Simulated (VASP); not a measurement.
TiH$_{2}$ (space group I4/mmm): the measured cell of entry 2310984 of the Crystallography Open Database is

Space group I4/mmm (No. 139); a = b = 3.193 Å, c = 4.267 Å, α = β = γ = 90.00°

```csv
atom,site,symmetry,x,y,z
H,4d,-4m2,0.0000,0.5000,0.2500
Ti,2a,4/mmm,0.0000,0.0000,0.0000
```
(The calculation used a cell of 3 atoms; values per cell refer to that cell.)

Computed with PBEsol GGA, VASP's PBE PAW potentials (set 64) (plane waves; VASP). Run with 400 eV cut-off, 15×15×15 Γ-centred mesh, tetrahedra with Blöchl corrections, potentials H Ti_sv.

The calculation is for a static lattice at zero pressure; the measurement, whose temperature isn't given here, holds thermal and zero-point expansion. The entry's conditions were not checked, so it may have been measured under pressure.

### Question
How far does the relaxed conventional cell lie from the measured one?

### Answer

|  | measured | computed | difference |
|---|---|---|---|
| a (Å) | 3.193 | 3.167 | -0.8 % |
| c (Å) | 4.267 | 4.133 | -3.1 % |
| V (Å³/atom) | 7.25 | 6.91 | -4.7 % |

The structure comes from a measured TiH2 entry (I4/mmm) of the Crystallography Open Database, whose conditions weren't checked. It was relaxed first. Symmetry was kept, so distortions that lower it aren't found.
